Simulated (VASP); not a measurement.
# WSeS in VASP: single point with HSE06

Aim: the single point of WSeS with HSE06.

Everything below comes from runs of VASP 6.6.1. Logs are shortened: lines on timing, memory, paths and dates and some standing lists are left out, and cuts for length are marked.

**1. The cell of the first run**

The cell holds a sheet with vacuum, 3 atoms: a = 3.189 Å, b = 3.189 Å, c = 19.248 Å, α = 90.00°, β = 90.00°, γ = 120.00°.

**2. Single point, HSE06**

Contents of POSCAR:

```
WSeS
1.0
    3.1894747039      0.0000000000      0.0000000000
   -1.5947373520      2.7621661183      0.0000000000
    0.0000000000      0.0000000000     19.2483399628
S W Se
1 1 1
Direct
    0.6666666667      0.3333333333      0.4156202569
    0.3333333333      0.6666666667      0.4955093836
    0.6666666667      0.3333333333      0.5843797431
```

Contents of INCAR.step1:

```
PREC = Accurate
ENCUT = 400
EDIFF = 1E-5
ISMEAR = 0
SIGMA = 0.03
LREAL = F
LASPH = T
NELM = 120
ALGO = Normal
ISIF = 2
LWAVE = T
LDIPOL = T
IDIPOL = 3
DIPOL = 0.5 0.5 0.499
GGA = PE
NBANDS = 20
GGA_COMPAT = F
NELMDL = -8
```

Contents of INCAR.step2:

```
PREC = Accurate
ENCUT = 400
EDIFF = 1E-6
ISMEAR = 0
SIGMA = 0.03
LREAL = F
LASPH = T
NELM = 120
ALGO = Normal
ISIF = 2
LWAVE = F
LCHARG = T
LDIPOL = T
IDIPOL = 3
DIPOL = 0.5 0.5 0.499
GGA = PE
LHFCALC = T
HFSCREEN = 0.2079
PRECFOCK = Normal
LELF = T
LVHAR = T
LVACPOTAV = T
ISTART = 1
NBANDS = 20
GGA_COMPAT = F
```

Contents of KPOINTS:

```
Automatic mesh
0
Gamma
  6 6 1
```

Potentials or basis: VASP PAW PBE potentials, release 64 (S, W_sv, Se).

Started as:

```
cat potpaw_PBE.64/S/POTCAR potpaw_PBE.64/W_sv/POTCAR potpaw_PBE.64/Se/POTCAR > POTCAR
cp INCAR.step1 INCAR
mpirun -np 1 vasp_std > vasp.out
cp INCAR.step2 INCAR
mpirun -np 1 vasp_std > vasp.out
```

OUTCAR:

```text
PREC = Accurate
   ENCUT = 400
   EDIFF = 1E-6
   ISMEAR = 0
   LREAL = F
   LASPH = T
   NELM = 120
   ISIF = 2
   GGA = PE
   LHFCALC = T
   HFSCREEN = 0.2079
   PRECFOCK = Normal
   ISTART = 1

 ion  position               nearest neighbor table
   1  0.667  0.333  0.416-   2 2.40   2 2.40   2 2.40
   2  0.333  0.667  0.496-   1 2.40   1 2.40   1 2.40   3 2.51   3 2.51   3 2.51
   3  0.667  0.333  0.584-   2 2.51   2 2.51   2 2.51

  LATTYP: Found a hexagonal cell.
 ALAT       =     3.1894747039
 C/A-ratio  =     6.0349561447

  Lattice vectors:

 A1 = (   3.1894747039,   0.0000000000,   0.0000000000)
 A2 = (  -1.5947373520,   2.7621661183,   0.0000000000)
 A3 = (   0.0000000000,   0.0000000000,  19.2483399628)

Analysis of symmetry for initial positions (statically):
=====================================================================
 Subroutine PRICEL returns:
 Original cell was already a primitive cell.

 Routine SETGRP: Setting up the symmetry group for a
 hexagonal supercell.

 Subroutine GETGRP returns: Found  6 space group operations
 (whereof  6 operations were pure point group operations)
 out of a pool of 24 trial point group operations.

The static configuration has the point symmetry C_3v.

Analysis of symmetry for dynamics (positions and initial velocities):
=====================================================================
 Subroutine PRICEL returns:
 Original cell was already a primitive cell.

 Routine SETGRP: Setting up the symmetry group for a
 hexagonal supercell.

 Subroutine GETGRP returns: Found  6 space group operations
 (whereof  6 operations were pure point group operations)
 out of a pool of 24 trial point group operations.

The dynamic configuration has the point symmetry C_3v.

 Subroutine INISYM returns: Found  6 space group operations
 (whereof  6 operations are pure point group operations),
 and found     1 'primitive' translations

----------------------------------------------------------------------------------------

                                     Primitive cell

  volume of cell :     169.5752

  direct lattice vectors                    reciprocal lattice vectors
     3.189474704  0.000000000  0.000000000     0.313531253  0.181017353  0.000000000
    -1.594737352  2.762166118  0.000000000     0.000000000  0.362034707  0.000000000
     0.000000000  0.000000000 19.248339963     0.000000000  0.000000000  0.051952532

  length of vectors
     3.189474704  3.189474704 19.248339963     0.362034707  0.362034707  0.051952532

  position of ions in fractional coordinates (direct lattice)
     0.666666667  0.333333333  0.415620257
     0.333333333  0.666666667  0.495509384
     0.666666667  0.333333333  0.584379743

  ion indices of the primitive-cell ions
   primitive index   ion index
                 1           1
                 2           2
                 3           3

----------------------------------------------------------------------------------------

 KPOINTS: Automatic mesh

Automatic generation of k-mesh.
 Grid dimensions read from file:
 generate k-points for:    6    6    1

 Generating k-lattice:

  Cartesian coordinates                     Fractional coordinates (reciprocal lattice)
     0.052255209  0.030169559  0.000000000     0.166666667  0.000000000  0.000000000
     0.000000000  0.060339118  0.000000000     0.000000000  0.166666667  0.000000000
     0.000000000  0.000000000  0.051952532     0.000000000  0.000000000  1.000000000

  Length of vectors
     0.060339118  0.060339118  0.051952532

  Shift w.r.t. Gamma in fractional coordinates (k-lattice)
     0.000000000  0.000000000  0.000000000

 Subroutine IBZKPT returns following result:
 ===========================================

 Found      7 irreducible k-points:

 Following reciprocal coordinates:
            Coordinates               Weight
  0.000000  0.000000  0.000000      1.000000
  0.166667 -0.000000  0.000000      6.000000
  0.333333  0.000000  0.000000      6.000000
  0.500000  0.000000  0.000000      3.000000
  0.166667  0.166667  0.000000      6.000000
  0.333333  0.166667  0.000000     12.000000
  0.333333  0.333333  0.000000      2.000000
   k-points           NKPTS =      7   k-points in BZ     NKDIM =     36   number of bands    NBANDS=     20
   number of dos      NEDOS =    301   number of ions     NIONS =      3
   total plane-waves  NPLWV =  72576
   dimension x,y,z NGX =    24 NGY =   24 NGZ =  126
   dimension x,y,z NGXF=    48 NGYF=   48 NGZF=  252
   ions per type =               1   1   1
   NGX,Y,Z   is equivalent  to a cutoff of  12.51, 12.51, 10.88 a.u.
   NGXF,Y,Z  is equivalent  to a cutoff of  25.02, 25.02, 21.76 a.u.
 SYSTEM =  unknown system
   PREC   = accura    normal or accurate (medium, high low for compatibility)
   ISTART =      1    job   : 0-new  1-cont  2-samecut
   ICHARG =      0    charge: 1-file 2-atom 10-const
   ISPIN  =      1    spin polarized calculation?
   LNONCOLLINEAR =      F non collinear calculations
   LSORBIT =      F    spin-orbit coupling
   LASPH  =      T    aspherical Exc in radial PAW
   ENCUT  =  400.0 eV  29.40 Ry    5.42 a.u.   5.20  5.20 31.39*2*pi/ulx,y,z
   NELM   =    120;   NELMIN=  2; NELMDL=  0     # of ELM steps
   EDIFF  = 0.1E-05   stopping-criterion for ELM
   LREAL  =      F    real-space projection
   EDIFFG = 0.1E-04   stopping-criterion for IOM
   NSW    =      0    number of steps for IOM
   IBRION =     -1    ionic relax: 0-MD 1-quasi-New 2-CG
   NFREE  =      0    steps in history (QN), initial steepest desc. (CG)
   ISIF   =      2    stress and relaxation
   ISYM   =      3    0-nonsym 1-usesym 2-fastsym
   POTIM  = 0.5000    time-step for ionic-motion
   TEBEG  =    0.0;   TEEND  =   0.0 temperature during run
   PSTRESS=    0.0 pullay stress
   NELECT =      26.0000    total number of electrons
   NUPDOWN=      -1.0000    fix difference up-down
   EMIN   =  10.00;   EMAX   =-10.00  energy-range for DOS
   EFERMI =   0.00;   METHOD = LEGACY
   ISMEAR =     0;   SIGMA  =   0.03  broadening in eV -4-tet -1-fermi 0-gaus
   EFERMI_NEDOS =   21; number of points for ismear=-14 and -15
   IALGO  =     38    algorithm
   IMIX   =      1    mixing-type and parameters
     AMIX     =   0.40;   BMIX     =  1.00
     AMIX_MAG =   1.60;   BMIX_MAG =  1.00
  volume/ion in A,a.u.               =      56.53       381.45
  Fermi-wavevector in a.u.,A,eV,Ry     =   0.876217  1.655811 10.445967  0.767757
  Thomas-Fermi vector in A             =   1.995997
   LORBIT       =      0    0 simple, 1 ext, 2 COOP (PROOUT), +10 PAW based schemes
   GGA     = PE    functional components
   LHFCALC =     T    Hartree Fock is set to
   PRECFOCK=normal    Normal, Fast or Accurate (Low or Medium for compatibility)
   ENCUT4O =  -1.0   cutoff for four orbital integrals eV
   NKREDX  =     1    reduce k-point grid by
   NKREDY  =     1    reduce k-point grid by
   NKREDZ  =     1    reduce k-point grid by
   AEXX    =    0.2500 exact exchange contribution
   HFSCREEN=    0.2079 screening length (either q_TF or 0.3 A-1)
   HFSCREENC=   0.2079 screening length for correlation (either q_TF or 0.3 A-1)
   ENCUTFOCK=  -1.0 apply spherical cutoff to Coloumb kernel
   IVDW    =     0    specifies the selected vdW correction
   LEPSILON=     F    determine dielectric tensor
   LRPA    =     F    only Hartree local field effects (RPA)
 non-spin polarized calculation
 Gauss-broadening in eV      SIGMA  =   0.03
  energy-cutoff  :      400.00
  volume of cell :      169.58
 maximum number of plane-waves:      3104
 NGX is ok and might be reduce to    24
  NGX = 16; NGY = 16; NGZ = 96

 number of electron      26.0000000 magnetization

 dipolmoment           0.000000      0.000000     -0.034198 electrons x Angstroem

 Free energy of the ion-electron system (eV)
  ---------------------------------------------------
  ext. energy  EPLUGINS =         0.00000000
  ---------------------------------------------------
  free energy    TOTEN  =       -26.91011170 eV

  energy without entropy =      -26.91011170  energy(sigma->0) =      -26.91011170

 E-fermi :  -1.5597     XC(G=0):  -3.4070

 val. band max:       -1.8315311280   @ k =   0.3333   0.3333   0.0000
 cond. band min:       0.5355164875   @ k =   0.1667   0.1667   0.0000
 fundamental gap:      2.3670476155
 Fermi energy:        -1.5596536464

 k-point     1 :       0.0000    0.0000    0.0000
  band No.  band energies     occupation
      1     -79.7818      2.00000
      2     -42.6091      2.00000
      3     -42.3774      2.00000
      4     -42.3774      2.00000
      5     -18.4113      2.00000
      6     -16.7396      2.00000
      7      -9.0611      2.00000
      8      -4.9112      2.00000
      9      -4.9112      2.00000
     10      -4.5696      2.00000
     11      -3.1941      2.00000
     12      -3.1941      2.00000
     13      -2.0875      2.00000
     14       1.9432      0.00000
     15       1.9432      0.00000
     16       2.1975      0.00000
     17       2.1975      0.00000
     18       3.2239      0.00000
     19       4.0665      0.00000
     20       4.3124      0.00000

 k-point     2 :       0.1667   -0.0000    0.0000
  band No.  band energies     occupation
      1     -79.7765      2.00000
      2     -42.5903      2.00000
      3     -42.4811      2.00000
      4     -42.4015      2.00000
      5     -17.9132      2.00000
      6     -16.5216      2.00000
      7      -8.4693      2.00000
      8      -6.0894      2.00000
      9      -5.2669      2.00000
     10      -4.6317      2.00000
     11      -3.6950      2.00000
     12      -3.5227      2.00000
     13      -2.3737      2.00000
     14       1.0179      0.00000
     15       1.6774      0.00000
     16       1.7735      0.00000
     17       2.7296      0.00000
     18       3.8718      0.00000
     19       4.6486      0.00000
     20       5.0726      0.00000

 k-point     3 :       0.3333    0.0000    0.0000
  band No.  band energies     occupation
      1     -79.7658      2.00000
      2     -42.6836      2.00000
      3     -42.5521      2.00000
      4     -42.4494      2.00000
      5     -16.7146      2.00000
      6     -16.0193      2.00000
      7      -8.2745      2.00000
      8      -7.0394      2.00000
      9      -6.8601      2.00000
     10      -5.1437      2.00000
     11      -4.2343      2.00000
     12      -3.2779      2.00000
     13      -3.2457      2.00000
     14       1.1102      0.00000
     15       1.3943      0.00000
     16       2.5876      0.00000
     17       3.5803      0.00000
     18       5.2052      0.00000
     19       5.8192      0.00000
     20       6.0670      0.00000

 k-point     4 :       0.5000    0.0000    0.0000
  band No.  band energies     occupation
      1     -79.7604      2.00000
      2     -42.7825      2.00000
      3     -42.5328      2.00000
      4     -42.4732      2.00000
      5     -15.9247      2.00000
      6     -15.7191      2.00000
      7      -9.2192      2.00000
      8      -7.8045      2.00000
      9      -6.8002      2.00000
     10      -5.5101      2.00000
     11      -4.4466      2.00000
     12      -3.0047      2.00000
     13      -2.9547      2.00000
     14       1.7117      0.00000
     15       1.9771      0.00000
     16       2.9296      0.00000
     17       3.7958      0.00000
     18       4.0292      0.00000
     19       6.4319      0.00000
     20       6.6215      0.00000

 k-point     5 :       0.1667    0.1667    0.0000
  band No.  band energies     occupation
      1     -79.7685      2.00000
      2     -42.6143      2.00000
      3     -42.5618      2.00000
      4     -42.4570      2.00000
      5     -17.0534      2.00000
      6     -16.1523      2.00000
      7      -7.7361      2.00000
      8      -7.0766      2.00000
      9      -6.1709      2.00000
     10      -5.6874      2.00000
     11      -4.2277      2.00000
     12      -3.5563      2.00000
     13      -2.7112      2.00000
     14       0.5355      0.00000
     15       1.5488      0.00000
     16       1.9236      0.00000
     17       3.5994      0.00000
     18       4.9456      0.00000
     19       5.6759      0.00000
     20       6.1296      0.00000

 k-point     6 :       0.3333    0.1667    0.0000
  band No.  band energies     occupation
      1     -79.7604      2.00000
      2     -42.7312      2.00000
      3     -42.5330      2.00000
      4     -42.5259      2.00000
      5     -15.9608      2.00000
      6     -15.7044      2.00000
      7      -8.5700      2.00000
      8      -7.7275      2.00000
      9      -6.6383      2.00000
     10      -5.8217      2.00000
     11      -4.9512      2.00000
     12      -4.2497      2.00000
     13      -2.4472      2.00000
     14       1.1636      0.00000
     15       2.1345      0.00000
     16       2.5279      0.00000
     17       3.8004      0.00000
     18       5.1728      0.00000
     19       6.6826      0.00000
     20       7.2994      0.00000

 k-point     7 :       0.3333    0.3333    0.0000
  band No.  band energies     occupation
      1     -79.7578      2.00000
      2     -42.6703      2.00000
      3     -42.6492      2.00000
      4     -42.5236      2.00000
      5     -15.5606      2.00000
      6     -15.4958      2.00000
      7      -8.2565      2.00000
      8      -7.9579      2.00000
      9      -6.9327      2.00000
     10      -6.2286      2.00000
     11      -5.6780      2.00000
     12      -4.6657      2.00000
     13      -1.8315      2.00000
     14       0.5840      0.00000
     15       1.9660      0.00000
     16       2.8835      0.00000
     17       4.7149      0.00000
     18       5.2875      0.00000
     19       5.9422      0.00000
     20       8.1494      0.00000

------------------------ aborting loop because EDIFF is reached ----------------------------------------

  FORCE on cell =-STRESS in cart. coord.  units (eV):
  Direction    XX          YY          ZZ          XY          YZ          ZX
  --------------------------------------------------------------------------------------
  -------------------------------------------------------------------------------------
  Total        0.8051482      0.8051482     -0.3924186     -0.0000000     -0.0000000      0.0000000
  in kB        7.6071881      7.6071881     -3.7076432     -0.0000000     -0.0000000      0.0000000
  external PRESSURE =       3.8355777 kB  Pullay stress =       0.0000000 kB

 VOLUME and BASIS-vectors are now :
 -----------------------------------------------------------------------------
  energy-cutoff  :      400.00
  volume of cell :      169.58
      direct lattice vectors                 reciprocal lattice vectors
     3.189474704  0.000000000  0.000000000     0.313531253  0.181017353  0.000000000
    -1.594737352  2.762166118  0.000000000     0.000000000  0.362034707  0.000000000
     0.000000000  0.000000000 19.248339963     0.000000000  0.000000000  0.051952532

 POSITION                                       TOTAL-FORCE (eV/Angst)
 -----------------------------------------------------------------------------------
      1.59474      0.92072      8.00000        -0.000000      0.000000      0.083718
     -0.00000      1.84144      9.53773        -0.000000     -0.000000      0.051957
      1.59474      0.92072     11.24834         0.000000     -0.000000     -0.135675
 -----------------------------------------------------------------------------------
    total drift:                               -0.000044      0.000023      0.000758

  FREE ENERGIE OF THE ION-ELECTRON SYSTEM (eV)
  ---------------------------------------------------
  free  energy   TOTEN  =       -26.9101117012 eV

  energy  without entropy=      -26.9101117012  energy(sigma->0) =      -26.91011170

 vacuum level on the upper side and lower side of the slab         3.579         4.283
```

Wall time 11 min (1 thread of Oxide Virtual Turin-like, shared host); peak memory 0.35 GiB.

What came out:

```
Free energy            : -26.9101 eV
Largest force          : 0.136 eV/Å
Band gap on the k mesh : 2.37 eV (least direct gap 2.42 eV)
```

Forces in eV/Å, atoms in the order of the input:
```
S    0.000  0.000  0.084
W    0.000  0.000  0.052
Se   0.000  0.000 -0.136
```

Levels at points of the mesh, in eV from the valence-band top:
```
           k point  band 11  band 12  band 13  band 14  band 15  band 16
(0.00, 0.00, 0.00)    -1.36    -1.36    -0.26     3.77     3.77     4.03
(0.50, 0.00, 0.00)    -2.62    -1.17    -1.12     3.54     3.81     4.76
```

Caveat: the PAW data sets were made with another functional, which shifts forces and pressure a little; spin-orbit coupling is left out, which moves the levels of the heavy elements.
